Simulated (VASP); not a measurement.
Consider the following.

```xyz
4
Lattice="0.0000 4.2042 4.2042 4.2042 0.0000 4.2042 4.2042 4.2042 0.0000" Properties=species:S:1:pos:R:3 pbc="T T T"
K      4.2042     4.2042     4.2042
K      6.3063     6.3063     6.3063
K      2.1021     2.1021     2.1021
Sb     4.2042     0.0000     4.2042
```

These are PBEsol GGA, VASP's PBE PAW potentials (set 64) (plane waves; VASP) values and carry that method's errors. Numerical set-up: 400 eV cut-off, Gaussian smearing of 0.050 eV, potentials K_sv Sb.

Unless said otherwise, spin-orbit coupling is left out, though it shifts the bands of the heavy elements here.

Q: Give the energies of bands 13 to 19 at the high-symmetry points, in eV from the valence-band maximum.

A: 
```csv
band,Γ,X,U,L,W
13,-7.23,-7.00,-7.00,-7.03,-6.99
14,0.00,-1.09,-0.88,-1.25,-0.68
15,0.00,-0.05,-0.57,-0.10,-0.68
16,0.00,-0.05,-0.08,-0.10,-0.27
17,0.80,1.56,1.95,2.53,2.03
18,2.86,2.14,2.84,3.51,3.38
19,2.86,4.51,4.18,3.51,3.38
```

The gap is direct, 0.80 eV, from the valence maximum at Γ to the conduction minimum at Γ.

The structure comes from a computed database's K3Sb entry (Fm-3m); how it stands against other phases isn't given here. It was relaxed first.
